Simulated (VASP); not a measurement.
Data:

```cif
data_K2S
_chemical_formula_sum 'K2 S1'
_space_group_name_H-M_alt 'P 1'
_space_group_IT_number 1
_cell_length_a 5.27463
_cell_length_b 5.27463
_cell_length_c 5.27463
_cell_angle_alpha 60.000
_cell_angle_beta 60.000
_cell_angle_gamma 60.000
loop_
_space_group_symop_operation_xyz
  'x, y, z'
loop_
_atom_site_label
_atom_site_type_symbol
_atom_site_fract_x
_atom_site_fract_y
_atom_site_fract_z
_atom_site_occupancy
K1 K 0.25000 0.25000 0.25000 1
K2 K 0.75000 0.75000 0.75000 1
S1 S 0.00000 0.00000 0.00000 1
```

Calculation: PBE GGA, VASP's PBE PAW potentials (set 64) (plane waves; VASP). Numerical set-up: 480 eV cut-off, 6×6×6 Γ-centred mesh, Gaussian smearing of 0.050 eV, potentials K_sv S.

Each relaxation starts from this cell; other phases were not tried.

The cell is relaxed at 1 GPa. What happens?

The volume per atom goes from 34.59 to 33.05 Å³ (-4.5 %), and the cell becomes a = b = c = 7.3471 Å, α = β = γ = 90.00°, space group Fm-3m. The gap on the mesh goes from 2.32 to 2.44 eV.

The cell is relaxed at 30 GPa. What happens?

The volume per atom goes from 34.59 to 20.54 Å³ (-40.6 %), and the cell becomes a = b = c = 6.270 Å, α = β = γ = 90.00°, space group Fm-3m. The gap on the mesh goes from 2.32 to 3.15 eV.

Failed runs are left out, and for metals the shear rows, which the mesh's noise covers.

The compound is K2S in the antifluorite structure.
